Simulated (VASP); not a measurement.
All values below come from optB88-vdW, VASP's PBE PAW potentials (set 64) (plane waves; VASP 6.6.1).

VASP ran on this input.

### POSCAR
```
PbS
1
    0.0000000000     2.9334891257     2.9334891257
    2.9334891257     0.0000000000     2.9334891257
    2.9334891257     2.9334891257     0.0000000000
Pb S
1 1
Direct
  0.0000000000   0.0000000000   0.0000000000
  0.5000000000   0.5000000000   0.5000000000
```

**KPOINTS**
```
Automatic mesh
0
Gamma
8 8 8
0 0 0
```

**INCAR**
```
SYSTEM = PbS
PREC = Accurate; ENCUT = 520; LREAL = .FALSE.
LASPH = .TRUE.
EDIFF = 1E-7; NELM = 100; ALGO = Normal
LMAXMIX = 4
ISMEAR = 0; SIGMA = 0.05
GGA = BO; LUSE_VDW = .TRUE.; AGGAC = 0.0
PARAM1 = 0.1833333333; PARAM2 = 0.22
ISIF = 2
LWAVE = .FALSE.; LCHARG = .FALSE.
```

POTCAR, in this order: Pb_d S (PBE.64 set). Program: vasp_std.

The resulting files:

File OUTCAR:
```
 ion  position               nearest neighbor table
   1  0.000  0.000  0.000-   2 2.93   2 2.93   2 2.93   2 2.93   2 2.93   2 2.93
   2  0.500  0.500  0.500-   1 2.93   1 2.93   1 2.93   1 2.93   1 2.93   1 2.93
  LATTYP: Found a face centered cubic cell.
 ALAT       =     5.8669782514
 Subroutine PRICEL returns:
 Original cell was already a primitive cell.
 Subroutine GETGRP returns: Found 48 space group operations
The static configuration has the point symmetry O_h .
The dynamic configuration has the point symmetry O_h .
 Subroutine INISYM returns: Found 48 space group operations
 Subroutine IBZKPT returns following result:
 Found     29 irreducible k-points:

 Following reciprocal coordinates:
            Coordinates               Weight
  0.000000  0.000000  0.000000      1.000000
  0.125000  0.000000  0.000000      8.000000
  0.250000  0.000000  0.000000      8.000000
  0.375000  0.000000  0.000000      8.000000
  0.500000  0.000000  0.000000      4.000000
  0.125000  0.125000  0.000000      6.000000
  0.250000  0.125000  0.000000     24.000000
  0.375000  0.125000  0.000000     24.000000
  0.500000  0.125000  0.000000     24.000000
 -0.375000  0.125000  0.000000     24.000000
 -0.250000  0.125000  0.000000     24.000000
 -0.125000  0.125000  0.000000     12.000000
  0.250000  0.250000  0.000000      6.000000
  0.375000  0.250000  0.000000     24.000000
  0.500000  0.250000  0.000000     24.000000
 -0.375000  0.250000  0.000000     24.000000
 -0.250000  0.250000  0.000000     12.000000
  0.375000  0.375000  0.000000      6.000000
  0.500000  0.375000  0.000000     24.000000
 -0.375000  0.375000  0.000000     12.000000
  0.500000  0.500000  0.000000      3.000000
  0.375000  0.250000  0.125000     24.000000
  0.500000  0.250000  0.125000     48.000000
 -0.375000  0.250000  0.125000     24.000000
  0.500000  0.375000  0.125000     24.000000
 -0.375000  0.375000  0.125000     48.000000
 -0.250000  0.375000  0.125000     24.000000
 -0.375000  0.500000  0.125000     12.000000
 -0.250000  0.500000  0.250000      6.000000
   k-points           NKPTS =     29   k-points in BZ     NKDIM =     29   number of bands    NBANDS=     14
   number of dos      NEDOS =    301   number of ions     NIONS =      2
   total plane-waves  NPLWV =  32768
   dimension x,y,z NGX =    32 NGY =   32 NGZ =   32
   dimension x,y,z NGXF=    64 NGYF=   64 NGZF=   64
   ions per type =               1   1
   PREC   = accura    normal or accurate (medium, high low for compatibility)
   ISTART =      0    job   : 0-new  1-cont  2-samecut
   ICHARG =      2    charge: 1-file 2-atom 10-const
   ISPIN  =      1    spin polarized calculation?
   LNONCOLLINEAR =      F non collinear calculations
   LSORBIT =      F    spin-orbit coupling
   INIWAV =      1    electr: 0-lowe 1-rand  2-diag
   ENCUT  =  520.0 eV  38.22 Ry    6.18 a.u.   7.71  7.71  7.71*2*pi/ulx,y,z
   NELM   =    100;   NELMIN=  2; NELMDL= -5     # of ELM steps
   EDIFF  = 0.1E-06   stopping-criterion for ELM
   LREAL  =      F    real-space projection
   NLSPLINE    = F    spline interpolate recip. space projectors
   LMAXMIX     =    4 max onsite mixed and CHGCAR
   VOSKOWN=      0    Vosko Wilk Nusair interpolation
   EDIFFG = 0.1E-05   stopping-criterion for IOM
   NSW    =      0    number of steps for IOM
   NBLOCK =      1;   KBLOCK =      1    inner block; outer block
   IBRION =     -1    ionic relax: 0-MD 1-quasi-New 2-CG
   NFREE  =      0    steps in history (QN), initial steepest desc. (CG)
   ISIF   =      2    stress and relaxation
   ISYM   =      2    0-nonsym 1-usesym 2-fastsym
   TEIN   =    0.0    initial temperature
   TEBEG  =    0.0;   TEEND  =   0.0 temperature during run
   SMASS  =  -3.00    Nose mass-parameter (am)
...
```

File OSZICAR:
```
       N       E                     dE             d eps       ncg     rms          rms(c)
DAV:   1     0.161839600649E+03    0.16184E+03   -0.99731E+03   812   0.150E+03
DAV:   2     0.835628418359E+01   -0.15348E+03   -0.15012E+03   872   0.359E+02
DAV:   3    -0.426979225264E+01   -0.12626E+02   -0.12254E+02  1046   0.104E+02
DAV:   4    -0.460994245180E+01   -0.34015E+00   -0.33998E+00   916   0.198E+01
DAV:   5    -0.462166850365E+01   -0.11726E-01   -0.11726E-01  1204   0.371E+00    0.467E+00
DAV:   6    -0.409294931483E+01    0.52872E+00   -0.16585E+00  1214   0.100E+01    0.331E+00
DAV:   7    -0.409522481828E+01   -0.22755E-02   -0.16003E-01   848   0.234E+00    0.197E+00
DAV:   8    -0.409851419151E+01   -0.32894E-02   -0.16879E-02   902   0.186E+00    0.263E-01
DAV:   9    -0.409786808044E+01    0.64611E-03   -0.32726E-03  1272   0.673E-01    0.701E-02
DAV:  10    -0.409798520152E+01   -0.11712E-03   -0.30970E-04   884   0.178E-01    0.353E-02
DAV:  11    -0.409799603660E+01   -0.10835E-04   -0.56981E-05  1046   0.103E-01    0.113E-02
DAV:  12    -0.409799640010E+01   -0.36351E-06   -0.40408E-06  1052   0.229E-02    0.302E-03
DAV:  13    -0.409799642305E+01   -0.22944E-07   -0.17642E-07   748   0.516E-03
   1 F= -.40979964E+01 E0= -.40979964E+01  d E =-.108010E-06
```

**OUTCAR**
```
------------------------ aborting loop because EDIFF is reached ----------------------------------------
  FORCE on cell =-STRESS in cart. coord.  units (eV):
  Direction    XX          YY          ZZ          XY          YZ          ZX
  --------------------------------------------------------------------------------------
  Total        1.2675515      1.2675515      1.2675515      0.0000000      0.0000000     -0.0000000
  in kB       40.2246956     40.2246956     40.2246956      0.0000000      0.0000000     -0.0000000
  external PRESSURE =      40.2246956 kB  Pullay stress =       0.0000000 kB
  volume of cell :       50.49
      direct lattice vectors                 reciprocal lattice vectors
     0.000000000  2.933489126  2.933489126    -0.170445493  0.170445493  0.170445493
     2.933489126  0.000000000  2.933489126     0.170445493 -0.170445493  0.170445493
     2.933489126  2.933489126  0.000000000     0.170445493  0.170445493 -0.170445493
  FREE ENERGIE OF THE ION-ELECTRON SYSTEM (eV)
  ---------------------------------------------------
  free  energy   TOTEN  =        -4.0979964230 eV

  energy  without entropy=       -4.0979963150  energy(sigma->0) =       -4.09799637
```
(Selected blocks of OUTCAR.)

File OUTCAR:
```
 val. band max:        6.1268431962   @ k =   0.5000   0.0000   0.0000

 cond. band min:       6.4151844172   @ k =   0.5000   0.0000   0.0000


 Fermi energy:         6.2710137207

 k-point     1 :       0.0000    0.0000    0.0000
  band No.  band energies     occupation
      1     -10.7649      2.00000
      2     -10.7649      2.00000
      3     -10.7649      2.00000
      4     -10.7512      2.00000
      5     -10.7512      2.00000
      6      -7.7566      2.00000
      7       0.0491      2.00000
      8       3.8111      2.00000
      9       3.8111      2.00000
     10       3.8111      2.00000
     11      11.3246      0.00000
     12      11.3246      0.00000
     13      11.3246      0.00000
     14      12.8668      0.00000

 k-point     2 :       0.1250    0.0000    0.0000
  band No.  band energies     occupation
      1     -10.7642      2.00000
      2     -10.7625      2.00000
      3     -10.7625      2.00000
      4     -10.7512      2.00000
      5     -10.7512      2.00000
      6      -7.6159      2.00000
      7      -0.4465      2.00000
      8       3.8567      2.00000
      9       3.8567      2.00000
     10       4.1855      2.00000
     11      10.0944      0.00000
     12      10.5249      0.00000
     13      10.5249      0.00000
     14      12.8447      0.00000

 k-point     3 :       0.2500    0.0000    0.0000
  band No.  band energies     occupation
      1     -10.7720      2.00000
      2     -10.7720      2.00000
      3     -10.7630      2.00000
      4     -10.7360      2.00000
      5     -10.7360      2.00000
      6      -7.2229      2.00000
      7      -1.4910      2.00000
      8       3.9857      2.00000
      9       3.9857      2.00000
     10       4.8950      2.00000
     11       8.4487      0.00000
     12       9.2832      0.00000
     13       9.2832      0.00000
     14      13.0516      0.00000

 k-point     4 :       0.3750    0.0000    0.0000
  band No.  band energies     occupation
...
```

Unless said otherwise, spin-orbit coupling is left out, though it shifts the bands of the heavy elements here.

The compound is PbS in the rock salt structure. This cell is one point of a volume scan, at 0.94 of the reference volume.
